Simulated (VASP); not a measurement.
Computed with LDA (Ceperley-Alder, Perdew-Zunger), VASP's LDA PAW potentials (set 64) (plane waves; VASP 6.6.1).

VASP input:

File POSCAR:
```
GeP3
1
    3.5694600000     2.0608280000     3.4853470000
   -3.5694600000     2.0608280000     3.4853470000
    0.0000000000    -4.1216560000     3.4853470000
Ge P
2 6
Direct
  0.7365300000   0.7365300000   0.7365300000
  0.2634700000   0.2634700000   0.2634700000
  0.2106850000   0.2106850000   0.7317700000
  0.7893150000   0.7893150000   0.2682300000
  0.7317700000   0.2106850000   0.2106850000
  0.2682300000   0.7893150000   0.7893150000
  0.2106850000   0.7317700000   0.2106850000
  0.7893150000   0.2682300000   0.7893150000
```

**INCAR**
```
ALGO = Normal
EDIFF = 1E-6
ENCUT = 300
ISIF = 2
ISMEAR = -1
LASPH = .True.
LCHARG = .False.
LMAXMIX = 4
LREAL = .False.
LWAVE = .False.
NELM = 100
PREC = Accurate
SIGMA = 0.136
SYSTEM = GeP3
```

KPOINTS:
```
kpoints
0
Gamma
5 5 5
```

POTCAR, in this order: Ge_d P (LDA.64 set). Program: vasp_std.

At this cut-off the stress carries a Pulay error, which pulls relaxed volumes low.

Task: Predict the energy per atom (σ→0), pressure, band gap (on the k-mesh).

Result: 
```
Item                                                         Value
------------------------  ----------------------------------------
energy per atom (σ→0)                               -5.813 eV/atom
band gap (on the k-mesh)  none (metal, semimetal or under 0.01 eV)
pressure                                                 -6.87 GPa
```

**OSZICAR**
```
...
DAV:   7    -0.465617731623E+02    0.83561E-01   -0.28410E-01  1672   0.209E+00    0.949E-01
DAV:   8    -0.465575173821E+02    0.42558E-02   -0.39385E-02  1686   0.131E+00    0.331E-01
DAV:   9    -0.465575475434E+02   -0.30161E-04   -0.33348E-03  1632   0.293E-01    0.155E-01
DAV:  10    -0.465575564148E+02   -0.88714E-05   -0.27411E-04  1782   0.966E-02    0.640E-02
DAV:  11    -0.465575564960E+02   -0.81213E-07   -0.34018E-05  1720   0.441E-02    0.139E-02
DAV:  12    -0.465575550540E+02    0.14420E-05   -0.56499E-06  1406   0.110E-02    0.143E-02
DAV:  13    -0.465575552639E+02   -0.20985E-06   -0.13722E-06  1104   0.517E-03
   1 F= -.46557555E+02 E0= -.46500302E+02  d E =-.114506E+00
```

The structure comes from a computed database's GeP3 entry (R-3m); how it stands against other phases isn't given here. The cell was not relaxed at this level. The run is one of a series of settings (GGA removed, POTCAR Ge_d P (LDA.64 set) against the base run), some of them coarse on purpose.
